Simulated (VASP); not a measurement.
# B10P11 in VASP: notebook

Runs on B10P11. Level: PBE. Tasks: single point.

Everything below comes from runs of VASP 6.6.1. Logs are shortened: lines on timing, memory, paths and dates and some standing lists are left out, and cuts for length are marked.

## Step 1: The cell of the first run

The cell holds a disordered packing, 21 atoms: a = 6.738 Å, b = 6.605 Å, c = 6.544 Å, α = 91.97°, β = 91.16°, γ = 90.87°.

## Step 2: Single point, PBE

The input, INCAR:

```
  ALGO = Normal
  EDIFF = 1E-7
  ENCUT = 520
  GGA = PE
  ISIF = 2
  ISMEAR = -1
  ISYM = 0
  LASPH = True
  LCHARG = True
  LELF = True
  LREAL = Auto
  LVHAR = True
  LWAVE = False
  NBANDS = 58
  NELM = 100
  PREC = Accurate
  SIGMA = 0.3447
```

The input, KPOINTS:

```
Automatic mesh
0
Gamma
  1 1 1
  0.25 0.25 0.25
```

The input, POSCAR:

```
B10P11
1.0
    6.7375240000     -0.0512470000     -0.0676870000
   -0.0512470000      6.6043020000     -0.1135400000
   -0.0676870000     -0.1135400000      6.5427870000
B P
10 11
Direct
    0.2225550089      1.0497754734      0.5137747245
    0.3761346555      0.3620507304      0.7535458003
    0.4769880937      0.0073001505      0.1082278473
   -0.1114412508      0.7252239580      0.5649732758
    0.4714757440      0.2138382227      0.5746387542
    0.3711423095      0.6139706782     -0.2474912082
    0.4398040263      0.5952947101      0.4808473479
   -0.0653511671      0.7298733366     -0.1774177588
    0.8179379250      0.1768456631     -0.0210736157
    0.2064839582      0.6621751903      0.5561057774
    0.1125876293      0.0413314126      0.7676620815
    0.2644489946      0.3586219094      0.3495523682
    0.7650377892      0.4504043728     -0.0600175391
    0.7254060021      0.0291158044      0.2575716380
    0.9212343465      0.8398404586      0.0647571249
    0.4242550754      0.7495642879      1.0412905208
    0.7641468908      0.3392031678      0.3946972350
    0.4850215984      0.1444337870      0.8778179190
    0.5982950658      0.5571006785      0.2296397558
    1.0168387733      0.4548884787      0.6347890897
    0.1232024620      0.8844151644      0.3554437433
```

Potentials or basis: VASP PAW PBE potentials, release 64 (B, P).

Started as:

```bash
cat potpaw_PBE.64/B/POTCAR potpaw_PBE.64/P/POTCAR > POTCAR
mpirun -np 1 vasp_std > vasp.out
```

OUTCAR:

```text
EDIFF = 1E-7
   ENCUT = 520
   GGA = PE
   ISIF = 2
   ISMEAR = -1
   ISYM = 0
   LASPH = True
   LREAL = Auto
   NELM = 100
   PREC = Accurate

 ion  position               nearest neighbor table
   1  0.223  0.050  0.514-  21 1.61  11 1.84   5 2.01  12 2.35
   2  0.376  0.362  0.754-   5 1.65   6 1.67  18 1.83
   3  0.477  0.007  0.108-  16 1.77  18 1.79  14 1.92
   4  0.889  0.725  0.565-   8 1.71  20 2.06  21 2.37
   5  0.471  0.214  0.575-   2 1.65   1 2.01  18 2.05  12 2.25  17 2.46
   6  0.371  0.614  0.753-   2 1.67  10 1.72   7 1.85  16 2.09
   7  0.440  0.595  0.481-  10 1.72   6 1.85  19 1.99  12 2.09
   8  0.935  0.730  0.823-   4 1.71  15 1.73  20 2.24  13 2.32  11 2.41
   9  0.818  0.177  0.979-  13 1.87  14 2.19  18 2.33  15 2.42
  10  0.206  0.662  0.556-   7 1.72   6 1.72  20 1.95  21 2.08  12 2.42
  11  0.113  0.041  0.768-   1 1.84   8 2.41  18 2.67  15 2.73  21 2.86
  12  0.264  0.359  0.350-   7 2.09   5 2.25   1 2.35  10 2.42  20 2.60  19 2.73
  13  0.765  0.450  0.940-   9 1.87  19 2.32   8 2.32  20 2.65  18 2.76  15 2.85
  14  0.725  0.029  0.258-   3 1.92   9 2.19  15 2.21  17 2.22  21 2.93
  15  0.921  0.840  0.065-   8 1.73  14 2.21  21 2.32   9 2.42  11 2.73  13 2.85
  16  0.424  0.750  0.041-   3 1.77   6 2.09  19 2.15  18 2.88
  17  0.764  0.339  0.395-  19 2.14  14 2.22  20 2.39   5 2.46
  18  0.485  0.144  0.878-   3 1.79   2 1.83   5 2.05   9 2.33  11 2.67  13 2.76  16 2.88
  19  0.598  0.557  0.230-   7 1.99  17 2.14  16 2.15  13 2.32  12 2.73
  20  0.017  0.455  0.635-  10 1.95   4 2.06   8 2.24  17 2.39  12 2.60  13 2.65
  21  0.123  0.884  0.355-   1 1.61  10 2.08  15 2.32   4 2.37  11 2.86  14 2.93

IMPORTANT INFORMATION: All symmetrisations will be switched off!
NOSYMM: (Re-)initialisation of all symmetry stuff for point group C_1.

----------------------------------------------------------------------------------------

                                     Primitive cell

  volume of cell :     290.9970

  direct lattice vectors                    reciprocal lattice vectors
     6.737524000 -0.051247000 -0.067687000     0.148447076  0.001178649  0.001556181
    -0.051247000  6.604302000 -0.113540000     0.001178649  0.151471001  0.002640740
    -0.067687000 -0.113540000  6.542787000     0.001556181  0.002640740  0.152901992

  length of vectors
     6.738058877  6.605476705  6.544122140     0.148459911  0.151498603  0.152932711

  position of ions in fractional coordinates (direct lattice)
     0.222555009  0.049775473  0.513774725
     0.376134656  0.362050730  0.753545800
     0.476988094  0.007300151  0.108227847
     0.888558749  0.725223958  0.564973276
     0.471475744  0.213838223  0.574638754
     0.371142310  0.613970678  0.752508792
[... 13 lines left out ...]
     0.016838773  0.454888479  0.634789090
     0.123202462  0.884415164  0.355443743

  ion indices of the primitive-cell ions
   primitive index   ion index
                 1           1
                 2           2
                 3           3
                 4           4
                 5           5
                 6           6
[... 13 lines left out ...]
                20          20
                21          21

----------------------------------------------------------------------------------------

 KPOINTS: Automatic mesh

Automatic generation of k-mesh.
 Grid dimensions read from file:
 generate k-points for:    1    1    1

 Generating k-lattice:

  Cartesian coordinates                     Fractional coordinates (reciprocal lattice)
     0.148447076  0.001178649  0.001556181     1.000000000  0.000000000 -0.000000000
     0.001178649  0.151471001  0.002640740     0.000000000  1.000000000 -0.000000000
     0.001556181  0.002640740  0.152901992    -0.000000000 -0.000000000  1.000000000

  Length of vectors
     0.148459911  0.151498603  0.152932711

  Shift w.r.t. Gamma in fractional coordinates (k-lattice)
     0.250000000  0.250000000  0.250000000

 Subroutine IBZKPT returns following result:
 ===========================================

 Found      1 irreducible k-points:

 Following reciprocal coordinates:
            Coordinates               Weight
  0.250000  0.250000  0.250000      2.000000
   k-points           NKPTS =      1   k-points in BZ     NKDIM =      1   number of bands    NBANDS=     58
   number of dos      NEDOS =    301   number of ions     NIONS =     21
   total plane-waves  NPLWV = 125000
   dimension x,y,z NGX =    50 NGY =   50 NGZ =   50
   dimension x,y,z NGXF=   100 NGYF=  100 NGZF=  100
   ions per type =              10  11
   NGX,Y,Z   is equivalent  to a cutoff of  12.34, 12.58, 12.70 a.u.
   NGXF,Y,Z  is equivalent  to a cutoff of  24.67, 25.17, 25.40 a.u.
 SYSTEM =  unknown system
   PREC   = accura    normal or accurate (medium, high low for compatibility)
   ISTART =      0    job   : 0-new  1-cont  2-samecut
   ICHARG =      2    charge: 1-file 2-atom 10-const
   ISPIN  =      1    spin polarized calculation?
   LNONCOLLINEAR =      F non collinear calculations
   LSORBIT =      F    spin-orbit coupling
   LASPH  =      T    aspherical Exc in radial PAW
   ENCUT  =  520.0 eV  38.22 Ry    6.18 a.u.  12.53 12.28 12.17*2*pi/ulx,y,z
   NELM   =    100;   NELMIN=  2; NELMDL= -5     # of ELM steps
   EDIFF  = 0.1E-06   stopping-criterion for ELM
   LREAL  =      T    real-space projection
   EDIFFG = 0.1E-05   stopping-criterion for IOM
   NSW    =      0    number of steps for IOM
   IBRION =     -1    ionic relax: 0-MD 1-quasi-New 2-CG
   NFREE  =      0    steps in history (QN), initial steepest desc. (CG)
   ISIF   =      2    stress and relaxation
   ISYM   =      0    0-nonsym 1-usesym 2-fastsym
   POTIM  = 0.5000    time-step for ionic-motion
   TEBEG  =    0.0;   TEEND  =   0.0 temperature during run
   PSTRESS=    0.0 pullay stress
   NELECT =      85.0000    total number of electrons
   NUPDOWN=      -1.0000    fix difference up-down
   EMIN   =  10.00;   EMAX   =-10.00  energy-range for DOS
   EFERMI =   0.00;   METHOD = LEGACY
   ISMEAR =    -1;   SIGMA  =   0.34  broadening in eV -4-tet -1-fermi 0-gaus
   EFERMI_NEDOS =   21; number of points for ismear=-14 and -15
   IALGO  =     38    algorithm
   IMIX   =      4    mixing-type and parameters
     AMIX     =   0.40;   BMIX     =  1.00
     AMIX_MAG =   1.60;   BMIX_MAG =  1.00
  volume/ion in A,a.u.               =      13.86        93.51
  Fermi-wavevector in a.u.,A,eV,Ry     =   1.086221  2.052661 16.053197  1.179877
  Thomas-Fermi vector in A             =   2.222353
   LORBIT       =      0    0 simple, 1 ext, 2 COOP (PROOUT), +10 PAW based schemes
   GGA     = PE    functional components
   LHFCALC =     F    Hartree Fock is set to
   AEXX    =    0.0000 exact exchange contribution
   IVDW    =     0    specifies the selected vdW correction
   LEPSILON=     F    determine dielectric tensor
   LRPA    =     F    only Hartree local field effects (RPA)
 non-spin polarized calculation
  energy-cutoff  :      520.00
  volume of cell :      291.00
 maximum number of plane-waves:      7856
 NGX is ok and might be reduce to    50
   NGX = 25   NGY = 25   NGZ = 25

 number of electron      85.0000003 magnetization

 Free energy of the ion-electron system (eV)
  ---------------------------------------------------
  ext. energy  EPLUGINS =         0.00000000
  ---------------------------------------------------
  free energy    TOTEN  =      -106.82951307 eV

  energy without entropy =     -103.64993776  energy(sigma->0) =     -105.23972541

 E-fermi :   5.8062     XC(G=0): -10.1969

 val. band max:        5.7691139145   @ k =   0.2500   0.2500   0.2500
 cond. band min:       5.9081227464   @ k =   0.2500   0.2500   0.2500
 fundamental gap:      0.1390088318
 Fermi energy:         5.8061817658

 k-point     1 :       0.2500    0.2500    0.2500
  band No.  band energies     occupation
      1      -9.2630      2.00000
      2      -8.5069      2.00000
      3      -8.1666      2.00000
      4      -7.5280      2.00000
      5      -6.8990      2.00000
      6      -6.7873      2.00000
[... 46 lines left out ...]
     53       8.5184      0.00077
     54       8.5955      0.00061
 [bands above 54 left out]

------------------------ aborting loop because EDIFF is reached ----------------------------------------

  FORCE on cell =-STRESS in cart. coord.  units (eV):
  Direction    XX          YY          ZZ          XY          YZ          ZX
  --------------------------------------------------------------------------------------
  -------------------------------------------------------------------------------------
  Total       -0.4650609     10.7862248     13.6270961     -0.5751267      9.8001996      5.8677872
  in kB       -2.5605421     59.3870256     75.0283557     -3.1665447     53.9581471     32.3069878
  external PRESSURE =      43.9516131 kB  Pullay stress =       0.0000000 kB

 VOLUME and BASIS-vectors are now :
 -----------------------------------------------------------------------------
  energy-cutoff  :      520.00
  volume of cell :      291.00
      direct lattice vectors                 reciprocal lattice vectors
     6.737524000 -0.051247000 -0.067687000     0.148447076  0.001178649  0.001556181
    -0.051247000  6.604302000 -0.113540000     0.001178649  0.151471001  0.002640740
    -0.067687000 -0.113540000  6.542787000     0.001556181  0.002640740  0.152901992

 POSITION                                       TOTAL-FORCE (eV/Angst)
 -----------------------------------------------------------------------------------
      1.46214      0.25899      3.34080         4.376696      6.294150      3.422745
      2.46466      2.28626      4.86372         0.020746      2.117779      1.081389
      3.20602      0.01148      0.67500         0.407153      0.115596      1.081640
      5.91128      4.67992      3.55401         1.790541      0.155821      0.034632
      3.12672      1.32285      3.70355        -0.664909     -0.610557     -2.089310
      2.41818      3.95039      4.82867         0.444407      0.075485      0.568529
[... 13 lines left out ...]
      0.04717      2.93128      4.10050        -1.347771      0.091275      0.495868
      0.76070      5.79427      2.21684        -3.588334     -6.953586     -3.350992
 -----------------------------------------------------------------------------------
    total drift:                               -0.004808      0.001519      0.003265

  FREE ENERGIE OF THE ION-ELECTRON SYSTEM (eV)
  ---------------------------------------------------
  free  energy   TOTEN  =      -106.8295130688 eV

  energy  without entropy=     -103.6499377562  energy(sigma->0) =     -105.23972541
```

Wall time 29 s (1 thread of Intel Xeon 6975P-C (Granite Rapids), shared host); peak memory 0.33 GiB.

Results:

| Item | Value |
| --- | --- |
| Free energy | -106.8295 eV |
| Pressure | 4.4 GPa |
| Largest force | 8.512 eV/Å |
| Band gap on the k mesh | zero (an odd number of electrons rules out a gap without spin polarisation) |

Forces in eV/Å, atoms in the order of the input:
```
B    4.377  6.294  3.423
B    0.021  2.118  1.081
B    0.407  0.116  1.082
B    1.791  0.156  0.035
B   -0.665 -0.611 -2.089
B    0.444  0.075  0.569
B   -0.344 -0.786  0.566
B   -0.752 -1.131 -3.162
B   -0.368 -0.774  0.018
B    0.430  0.701 -1.714
P   -0.074  0.120  1.290
P    0.442 -0.088  0.554
P    0.320  0.279 -0.752
P   -0.217  0.458 -0.202
P   -0.607  0.638  3.026
P   -0.987 -1.904 -2.171
P   -0.004 -0.835  1.781
P    0.523  1.034 -1.183
P    0.200  1.002  0.704
P   -1.348  0.091  0.496
P   -3.588 -6.954 -3.351
```

Levels at points of the mesh, in eV from the Fermi level:
| k point | band 40 | band 41 | band 42 | band 43 | band 44 | band 45 | band 46 | band 47 |
| --- | --- | --- | --- | --- | --- | --- | --- | --- |
| (0.25, 0.25, 0.25) | -0.65 | -0.57 | -0.32 | -0.04 | 0.10 | 0.53 | 0.85 | 1.14 |

Caveat: the k points lie up to 0.96 Å⁻¹ apart, too coarse for converged energies and pressures of a metal; the atoms stand as in a frame of molecular dynamics; so wide a smearing shifts energies and pressures.

## Step 3: Single point, PBE

The input, INCAR:

```
ALGO = Normal ; EDIFF = 1E-6
ENCUT = 520 ; GGA = PE
ISIF = 2 ; ISMEAR = -1
ISYM = 0 ; LASPH = True
LCHARG = False ; LREAL = Auto
LWAVE = False ; NBANDS = 58
NELM = 60 ; PREC = Accurate
SIGMA = 0.3447
```

KPOINTS is that of step 2.

The input, POSCAR:

```
B10P11
1.0
    6.7375240000     -0.0512470000     -0.0676870000
   -0.0512470000      6.6043020000     -0.1135400000
   -0.0676870000     -0.1135400000      6.5427870000
B P
10 11
Direct
    0.1733402799      1.2445465226      0.4657470426
    0.1620506414      0.2010853023      0.7267875214
    0.3546814176     -0.1014732905      0.1356208056
   -0.2010895433      0.8359327858      0.6182033223
    0.4897944493      0.3952369907      0.4902144797
    0.3425003023      0.5516047806     -0.3708257621
    0.5688853575      0.6596115281      0.4942845359
   -0.2080797900      0.6515433498     -0.0367754697
    1.1969003745      0.4725578188     -0.1405760557
    0.1720118750      0.7041593960      0.4710517438
   -0.0043214002     -0.0208377236      0.7916931397
    0.2508555687      0.4399251381      0.2754084400
    0.6686250903      0.3860663111     -0.0900785559
    0.5870710391      0.0748184129      0.1163886215
    0.8884490058      0.9166488204      0.1367913635
    0.3414544074      0.6957322052      0.9065710773
    0.7615175749      0.2775971172      0.3837652390
    0.3544315111      0.0909985055      0.9025723099
    0.6537230789      0.5198071783      0.2489011886
    0.9518895334      0.6176089621      0.6119043564
    0.1433803540      0.9948581172      0.3489751656
```

Potentials or basis: VASP PAW PBE potentials, release 64 (B, P).

Started as:

```bash
cat potpaw_PBE.64/B/POTCAR potpaw_PBE.64/P/POTCAR > POTCAR
mpirun -np 1 vasp_std > vasp.out
```

Wall time 26 s (1 thread of Intel Xeon 6975P-C (Granite Rapids), shared host); peak memory 0.32 GiB.

It converged, with:

```
Free energy            : -109.1241 eV
Pressure               : 0.9 GPa
Largest force          : 5.194 eV/Å
Band gap on the k mesh : zero (an odd number of electrons rules out a gap without spin polarisation)
```

Forces on the atoms (eV/Å):
```
B    0.430  0.551  1.765
B   -0.616  2.617 -0.316
B   -1.342  0.939  0.105
B   -2.828  0.081  0.299
B    1.014 -0.362 -0.909
B    0.940  1.868 -0.887
B    0.735  1.561  1.582
B    0.382  0.333  0.145
B   -1.300 -2.355 -1.965
B    1.272 -0.628 -0.940
P   -1.527 -0.110  0.707
P   -0.530  0.437  0.836
P   -0.216  1.619 -0.080
P    1.471  0.004  1.431
P   -0.654 -1.339 -2.353
P    0.935  1.688  1.018
P   -0.716 -2.293  2.525
P    0.702 -0.354 -0.653
P   -0.423  2.776 -1.500
P    0.346 -2.450  0.693
P    1.925 -4.584 -1.501
```

Stress tensor (GPa, compression positive):
```
 0.48  0.71  2.20
 0.71  3.40 -1.71
 2.20 -1.71 -1.10
```

Levels at points of the mesh, in eV from the Fermi level:
```tsv
k point	band 39	band 40	band 41	band 42	band 43	band 44	band 45	band 46	band 47	band 48
(0.25, 0.25, 0.25)	-1.16	-1.03	-0.53	-0.19	-0.12	0.40	0.57	0.83	1.15	1.33
```

Caveat: the k points lie up to 0.96 Å⁻¹ apart, too coarse for converged energies and pressures of a metal; the atoms stand as in a frame of molecular dynamics; so wide a smearing shifts energies and pressures.

## Step 4: Single point, PBE

The input, INCAR:

```
ALGO = Normal ; EDIFF = 1E-6
ENCUT = 520 ; GGA = PE
ISIF = 2 ; ISMEAR = -1
ISYM = 0 ; LASPH = T
LCHARG = F ; LREAL = Auto
LWAVE = F ; NBANDS = 58
NELM = 60 ; PREC = Accurate
SIGMA = 0.3447
```

KPOINTS is that of step 3.

The input, POSCAR:

```
B10P11
1.0
    6.7375240000     -0.0512470000     -0.0676870000
   -0.0512470000      6.6043020000     -0.1135400000
   -0.0676870000     -0.1135400000      6.5427870000
B P
10 11
Direct
    0.2664934190      1.1675043220      0.3312853652
    0.4269961888      0.0872560512      0.5221159031
    0.4792169301     -0.1008861727     -0.0054710416
   -0.3885780512      0.8331345986      0.5953492632
    0.3219547953      0.3356808036      0.1500808987
    0.3587243254      0.6837890019     -0.6711685133
    0.5818953350      0.7830242994      0.3766474942
   -0.1573008550      0.6429025037     -0.1954158179
    1.4418671593      0.4056373266     -0.5763603913
    0.1046861502      0.7768161740      0.2588229756
   -0.0984597691     -0.0892452002      0.7117096512
    0.0561118986      0.4883072047      0.1854120341
    0.6116023695      0.5583325231     -0.1365878785
    0.5614755277      0.1966641744      0.1309024494
    0.7321751506      0.9993877364     -0.0197670774
    0.2573644114      0.6316616470      0.6186288944
    0.6560581159      0.2600805196      0.5126236186
    0.3119255057      0.0203738289      0.7956990723
    0.7928896828      0.6755189437      0.2114135375
    0.9517412363      0.4054909903      0.4778498759
    0.0387191740      1.0195361640      0.3723047871
```

Started as:

```bash
cat potpaw_PBE.64/B/POTCAR potpaw_PBE.64/P/POTCAR > POTCAR
mpirun -np 1 vasp_std > vasp.out
```

Wall time 27 s (1 thread of Intel Xeon 6975P-C (Granite Rapids), shared host); peak memory 0.32 GiB.

It converged, with:

```yaml
Free_energy: -107.6580 eV
Pressure: 4.4 GPa
Largest_force: 5.083 eV/Å
Band_gap_on_the_k_mesh: zero (an odd number of electrons rules out a gap without spin polarisation)
```

Forces in eV/Å, atoms in the order of the input:
```
B    1.806  0.567  0.604
B   -0.292 -1.206  1.270
B   -0.338  0.124 -0.283
B    1.612  1.272  4.649
B   -0.506  0.696  2.002
B   -1.333 -1.262  0.236
B   -0.939 -1.465 -4.274
B    2.918  1.850 -1.836
B   -3.118  1.819 -0.898
B    0.907 -2.339  0.282
P   -0.602 -0.481 -0.365
P    1.930 -0.390 -1.826
P   -3.665 -0.708  0.551
P   -1.867  1.667  1.133
P    3.458 -1.499  0.358
P    1.375 -0.842 -0.866
P    0.201  0.127  0.337
P    0.034 -0.619 -0.824
P   -0.719  0.713 -0.412
P    1.000  1.211  1.344
P   -1.862  0.766 -1.183
```

Stress tensor (GPa, compression positive):
```
 6.41  1.86 -1.59
 1.86  2.63  4.17
-1.59  4.17  4.20
```

Levels at points of the mesh, in eV from the Fermi level:
| k point | band 39 | band 40 | band 41 | band 42 | band 43 | band 44 | band 45 | band 46 |
| --- | --- | --- | --- | --- | --- | --- | --- | --- |
| (0.25, 0.25, 0.25) | -0.86 | -0.68 | -0.47 | -0.43 | 0.06 | 0.31 | 0.52 | 0.64 |

Caveat: the k points lie up to 0.96 Å⁻¹ apart, too coarse for converged energies and pressures of a metal; the atoms stand as in a frame of molecular dynamics; so wide a smearing shifts energies and pressures.

## Step 5: Overview

```csv
cell,gap on the mesh (eV),pressure (GPa),largest force (eV/Å)
"as given, atomic positions A",none,4.4,8.51
"as given, atomic positions B",none,0.9,5.19
"as given, atomic positions C",none,4.4,5.08
```

Alike in all rows: task single point; level PBE; potentials or basis VASP PAW PBE potentials, release 64 (B, P); no spin polarisation; k mesh 1 × 1 × 1, shifted; cutoff (eV) 520; smearing fermi-dirac 0.3447 eV.

Caveats: all runs use coarse meshes; the atoms stand as in a frame of molecular dynamics; so wide a smearing shifts energies and pressures.

Absolute energies hang on the potentials; compare differences alone.

The gap in the log of VASP goes by the Fermi energy; the results here count the filled bands.